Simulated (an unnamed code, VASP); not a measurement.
## Cross-check of GaAsH2 (GaAs wire along [110], 8 atoms a period, H-terminated) between VASP and the unnamed code

One calculation is typed for both programs; each brings its own data sets. How far apart do they land? The cell is taken from a series of runs on this material, whose earlier steps may have relaxed, scaled, displaced or heated it; both programs get it as it stands.

Program: the unnamed code. Level of theory: plane waves, with VASP 6.6.1 beside it; r2SCAN. Results are calculated unless marked as measured.

## Step 1: The structure

The cell holds 16 atoms: 8 H, 4 Ga and 4 As. Cell: a = 15.795 Å, b = 13.446 Å, c = 4.144 Å, α = 90.0°, β = 90.0°, γ = 90.0°. Vacuum lies along a and b. The structure's axis is c.

Coordinates:

```cif
data_structure
_symmetry_space_group_name_H-M 'P 1'
_symmetry_Int_Tables_number 1
_cell_length_a 15.7950
_cell_length_b 13.4460
_cell_length_c 4.1445
_cell_angle_alpha 90.000
_cell_angle_beta 90.000
_cell_angle_gamma 90.000
_cell_volume 880.20
loop_
_atom_site_label
_atom_site_type_symbol
_atom_site_fract_x
_atom_site_fract_y
_atom_site_fract_z
_atom_site_occupancy
H1 H 0.40502 0.24503 0.00000 1
H2 H 0.22492 0.60300 0.50000 1
H3 H 0.22492 0.39700 0.50000 1
H4 H 0.60341 0.73273 0.50000 1
H5 H 0.60341 0.26727 0.50000 1
H6 H 0.40502 0.75497 0.00000 1
H7 H 0.78464 0.58514 0.00000 1
H8 H 0.78464 0.41486 0.00000 1
Ga9 Ga 0.44901 0.34927 0.00000 1
Ga10 Ga 0.27121 0.50000 0.50000 1
Ga11 Ga 0.63135 0.50000 0.50000 1
Ga12 Ga 0.44901 0.65073 0.00000 1
As13 As 0.54107 0.64591 0.50000 1
As14 As 0.54107 0.35409 0.50000 1
As15 As 0.36412 0.50000 0.00000 1
As16 As 0.72138 0.50000 0.00000 1
```

## Step 2: VASP: single point, r2SCAN

With cell and atoms fixed, the geometry can't cause a difference; cores, projectors, grids and the points listed under the comparison can.

Lines of VASP's logs that name or quote its potential files are left out.

Input file INCAR:

```
SYSTEM = GaAsH2
PREC = Accurate
ENCUT = 440
EDIFF = 1E-06
NELM = 120
ISMEAR = -1
SIGMA = 0.05
LREAL = .FALSE.
ALGO = Normal
METAGGA = R2SCAN
LASPH = .TRUE.
NBANDS = 56
LORBIT = 11
LWAVE = .FALSE.
LCHARG = .FALSE.
ISIF = 2
GGA_COMPAT = .FALSE.
EFERMI = MIDGAP
LMIXTAU = .TRUE.
KPAR = 4
```

Input file POSCAR:

```
GaAsH2
1.0
   15.7950000000      0.0000000000      0.0000000000
    0.0000000000     13.4460000000      0.0000000000
    0.0000000000      0.0000000000      4.1444656179
H Ga As
8 4 4
Direct
    0.4050197670      0.2450338090      0.0000000000
    0.2249210400      0.6030035650      0.5000000000
    0.2249210400      0.3969964350      0.5000000000
    0.6034080820      0.7327290740      0.5000000000
    0.6034080820      0.2672709260      0.5000000000
    0.4050197670      0.7549661910      0.0000000000
    0.7846363970      0.5851383470      0.0000000000
    0.7846363970      0.4148616530      0.0000000000
    0.4490090370      0.3492691190      0.0000000000
    0.2712096710      0.5000000000      0.5000000000
    0.6313504720      0.5000000000      0.5000000000
    0.4490090370      0.6507308810      0.0000000000
    0.5410714770      0.6459128010      0.5000000000
    0.5410714770      0.3540871990      0.5000000000
    0.3641173340      0.5000000000      0.0000000000
    0.7213778650      0.5000000000      0.0000000000
```

Input file KPOINTS:

```
Automatic mesh
0
Gamma
1 1 15
0 0 0
```

Potentials, in the order of the species: H, Ga_d and As (PBE family, release 64).

Run with:

```
$ mpirun -np 4 vasp_std
```

Numbers of over 12 decimals in the logs are rounded to 6 here.

The log of the run:

```text
[banner, memory and clock lines left out]
running    4 mpi-ranks, on    1 nodes
 distrk:  each k-point on    1 cores,    4 groups
 distr:  one band on    1 cores,    1 groups

 POSCAR found type information on POSCAR H GaAs
 POSCAR found :  3 types and      16 ions
|                                                                             |
|               ----> ADVICE to this user running VASP <----                  |
|                                                                             |
|     You enforced a specific xc type in the INCAR file but a different       |
|     [... a line on the potential file left out ...]
|     I HOPE YOU KNOW WHAT YOU ARE DOING!                                     |
|                                                                             |

 LDA part: xc-table for (None), standard interpolation
 POSCAR, INCAR and KPOINTS ok, starting setup
 FFT: planning ... GRIDC
 FFT: planning ... GRID_SOFT
 FFT: planning ... GRID
 WAVECAR not read
 entering main loop
       N       E                     dE             d eps       ncg     rms          rms(c)
DAV:   1     0.381227447210E+03    0.38123E+03   -0.29968E+04  1096   0.106E+03
DAV:   2    -0.860949882823E+02   -0.46732E+03   -0.44974E+03  1176   0.255E+02
DAV:   3    -0.141085857710E+03   -0.54991E+02   -0.54558E+02  1096   0.953E+01
DAV:   4    -0.143949215000E+03   -0.28634E+01   -0.28562E+01  1208   0.251E+01
DAV:   5    -0.144010585241E+03   -0.61370E-01   -0.61347E-01  1256   0.346E+00    0.101E+01
DAV:   6    -0.139708422219E+03    0.43022E+01   -0.18949E+00  1232   0.178E+01    0.575E+00
DAV:   7    -0.131586195214E+03    0.81222E+01   -0.24962E+00  1128   0.824E+00    0.114E+00
DAV:   8    -0.138066184142E+03   -0.64800E+01   -0.25567E+00  1008   0.594E+00    0.114E+00
DAV:   9    -0.135807667147E+03    0.22585E+01   -0.23987E-01  1056   0.287E+00    0.816E-01
DAV:  10    -0.134660541178E+03    0.11471E+01   -0.53652E-01   984   0.377E+00    0.390E-01
DAV:  11    -0.132393438633E+03    0.22671E+01   -0.45963E-01   928   0.358E+00    0.287E-01
DAV:  12    -0.132441636712E+03   -0.48198E-01   -0.61653E-02  1056   0.128E+00    0.259E-01
DAV:  13    -0.132327132323E+03    0.11450E+00   -0.88437E-02   920   0.137E+00    0.301E-01
DAV:  14    -0.132301675458E+03    0.25457E-01   -0.83788E-02  1008   0.147E+00    0.229E-01
[...]
DAV:  32    -0.132365758118E+03    0.18771E-04   -0.10265E-04   920   0.479E-02    0.617E-03
DAV:  33    -0.132365765127E+03   -0.70089E-05   -0.36592E-05   816   0.304E-02    0.564E-03
DAV:  34    -0.132365769043E+03   -0.39160E-05   -0.10298E-05   896   0.170E-02    0.908E-04
DAV:  35    -0.132365775294E+03   -0.62513E-05   -0.10694E-05   848   0.159E-02    0.290E-03
DAV:  36    -0.132365776623E+03   -0.13286E-05   -0.47675E-06   776   0.113E-02    0.182E-03
DAV:  37    -0.132365777784E+03   -0.11611E-05   -0.17147E-06   768   0.740E-03    0.727E-04
DAV:  38    -0.132365778833E+03   -0.10488E-05   -0.16645E-06   720   0.733E-03    0.364E-04
DAV:  39    -0.132365778973E+03   -0.14029E-06   -0.79845E-07   632   0.536E-03
   1 F= -.13236578E+03 E0= -.13236578E+03  d E =-.201766E-07
```

Parts of OUTCAR (step 2):

```text
ion  position               nearest neighbor table
   1  0.405  0.245  0.000-   9 1.56
   2  0.225  0.603  0.500-  10 1.57
   3  0.225  0.397  0.500-  10 1.57
   4  0.603  0.733  0.500-  13 1.53
   5  0.603  0.267  0.500-  14 1.53
   6  0.405  0.755  0.000-  12 1.56
   7  0.785  0.585  0.000-  16 1.52
   8  0.785  0.415  0.000-  16 1.52
   9  0.449  0.349  0.000-   1 1.56  15 2.43  14 2.53  14 2.53
  10  0.271  0.500  0.500-   2 1.57   3 1.57  15 2.54  15 2.54
  11  0.631  0.500  0.500-  13 2.43  14 2.43  16 2.51  16 2.51
  12  0.449  0.651  0.000-   6 1.56  15 2.43  13 2.53  13 2.53
  13  0.541  0.646  0.500-   4 1.53  11 2.43  12 2.53  12 2.53
  14  0.541  0.354  0.500-   5 1.53  11 2.43   9 2.53   9 2.53
  15  0.364  0.500  0.000-   9 2.43  12 2.43  10 2.54  10 2.54
  16  0.721  0.500  0.000-   7 1.52   8 1.52  11 2.51  11 2.51

  LATTYP: Found a simple orthorhombic cell.
 ALAT       =     4.1444656179
 B/A-ratio  =     3.2443265887
 C/A-ratio  =     3.8111065349

 Subroutine GETGRP returns: Found  4 space group operations
 (whereof  4 operations were pure point group operations)

The static configuration has the point symmetry C_2v.

 Found      8 irreducible k-points:

   k-points           NKPTS =      8   k-points in BZ     NKDIM =      8   number of bands    NBANDS=     56

   dimension x,y,z NGX =   108 NGY =   96 NGZ =   28
   dimension x,y,z NGXF=   216 NGYF=  192 NGZF=   56

   ENCUT  =  440.0 eV  32.34 Ry    5.69 a.u.  27.01 23.00  7.09*2*pi/ulx,y,z

   NELECT =      80.0000    total number of electrons

 k-points in reciprocal lattice and weights: Automatic mesh
   0.00000000  0.00000000  0.00000000       0.067
   0.00000000  0.00000000  0.06666667       0.133
   0.00000000  0.00000000  0.13333333       0.133
   0.00000000  0.00000000  0.20000000       0.133
   0.00000000  0.00000000  0.26666667       0.133
   0.00000000  0.00000000  0.33333333       0.133
   0.00000000  0.00000000  0.40000000       0.133
   0.00000000  0.00000000  0.46666667       0.133

 average (electrostatic) potential at core
       1 -40.3431       2 -39.5527       3 -39.5527       4 -42.5937       5 -42.5937
       6 -40.3431       7 -43.4933       8 -43.4933       9 -77.4556      10 -76.4802
      11 -78.5569      12 -77.4556      13 -61.8859      14 -61.8859      15 -60.8009
      16 -63.0251

 E-fermi :  -2.4058

 k-point     1 :       0.0000    0.0000    0.0000
  band No.  band energies     occupation
    ...
     36      -4.4840      2.00000
     37      -4.3363      2.00000
     38      -4.2692      2.00000
     39      -4.0156      2.00000
     40      -3.2254      2.00000
     41      -1.5918      0.00000
     42      -0.7475      0.00000
     43      -0.6193      0.00000
     44      -0.0221      0.00000
     45       0.3120      0.00000
    ...

 k-point     2 :       0.0000    0.0000    0.0667
  band No.  band energies     occupation
    ...
     36      -4.6678      2.00000
     37      -4.4788      2.00000
     38      -4.2669      2.00000
     39      -4.0015      2.00000
     40      -3.3614      2.00000
     41      -1.3510      0.00000
     42      -0.5520      0.00000
     43      -0.4001      0.00000
     44       0.1391      0.00000
     45       0.3466      0.00000
    ...

 k-point     3 :       0.0000    0.0000    0.1333
  band No.  band energies     occupation
    ...
     36      -4.9285      2.00000
     37      -4.6647      2.00000
     38      -4.2928      2.00000
     39      -4.1378      2.00000
     40      -3.5766      2.00000
     41      -0.7890      0.00000
     42      -0.2285      0.00000
     43       0.0494      0.00000
     44       0.3855      0.00000
     45       0.5285      0.00000
    ...

  Total       -3.4981998     -3.6853660     -3.1163808      0.0000000      0.0000000      0.0000000
  in kB       -6.3675727     -6.7082606     -5.6725695      0.0000000      0.0000000      0.0000000
  external PRESSURE =      -6.2494676 kB  Pullay stress =       0.0000000 kB

  energy-cutoff  :      440.00
  volume of cell :      880.20
      direct lattice vectors                 reciprocal lattice vectors
    15.795000000  0.000000000  0.000000000     0.063311174  0.000000000  0.000000000
     0.000000000 13.446000000  0.000000000     0.000000000  0.074371560  0.000000000
     0.000000000  0.000000000  4.144465618     0.000000000  0.000000000  0.241285631

 POSITION                                       TOTAL-FORCE (eV/Angst)
 -----------------------------------------------------------------------------------
      6.39729      3.29472      0.00000         0.082874      0.178316      0.000000
      3.55263      8.10799      2.07223         0.078676     -0.159140      0.000000
      3.55263      5.33801      2.07223         0.078676      0.159140      0.000000
      9.53083      9.85228      2.07223        -0.154242     -0.179181      0.000000
      9.53083      3.59372      2.07223        -0.154242      0.179181      0.000000
      6.39729     10.15128      0.00000         0.082874     -0.178316      0.000000
     12.39333      7.86777      0.00000        -0.166729     -0.167347      0.000000
     12.39333      5.57823      0.00000        -0.166729      0.167347      0.000000
      7.09210      4.69627      0.00000        -0.052087      0.022114     -0.000000
      4.28376      6.72300      2.07223         0.039557      0.000000      0.000000
      9.97218      6.72300      2.07223        -0.081631      0.000000      0.000000
      7.09210      8.74973      0.00000        -0.052087     -0.022114      0.000000
      8.54622      8.68494      2.07223         0.122355     -0.024744      0.000000
      8.54622      4.76106      2.07223         0.122355      0.024744      0.000000
      5.75123      6.72300      0.00000         0.102501      0.000000      0.000000
     11.39416      6.72300      0.00000         0.117880      0.000000      0.000000
 -----------------------------------------------------------------------------------
    total drift:                               -0.010582      0.000000      0.000003

  FREE ENERGIE OF THE ION-ELECTRON SYSTEM (eV)
  ---------------------------------------------------
  free  energy   TOTEN  =      -132.3657789729 eV

  energy  without entropy=     -132.3657789528  energy(sigma->0) =     -132.36577896

 total charge
# of ion       s       p       d       tot
------------------------------------------
    1        0.532   0.010   0.000   0.542
    2        0.538   0.010   0.000   0.547
    3        0.538   0.010   0.000   0.547
    4        0.531   0.017   0.000   0.549
    5        0.531   0.017   0.000   0.549
    6        0.532   0.010   0.000   0.542
    7        0.533   0.018   0.000   0.550
    8        0.533   0.018   0.000   0.550
    9        0.853   0.812   9.993  11.657
   10        0.850   0.868   9.994  11.712
   11        0.849   0.786   9.990  11.625
   12        0.853   0.812   9.993  11.657
   13        1.199   1.633   0.043   2.875
   14        1.199   1.633   0.043   2.875
   15        1.198   1.622   0.028   2.848
   16        1.191   1.654   0.059   2.905
--------------------------------------------------
tot         12.461   9.929  40.143  62.532

[... 3 further parts left out ...]
```

(Part 1 of 2 ends here.)

[Lines on the potential files, build, host, timing and source positions are cut from VASP's logs without a mark.]

[Logs are printed without paths, hosts, clocks, repeated set-up lines and the standing remarks that a program may print on its own settings, such as how far it seeks lower states.]

[Hosts, paths, dates, database ids (printed as entryN), source tags and the programs' standing remarks are cut or masked in the printed files.]

[VASP runs that did not converge can be left out without a line of their own.]
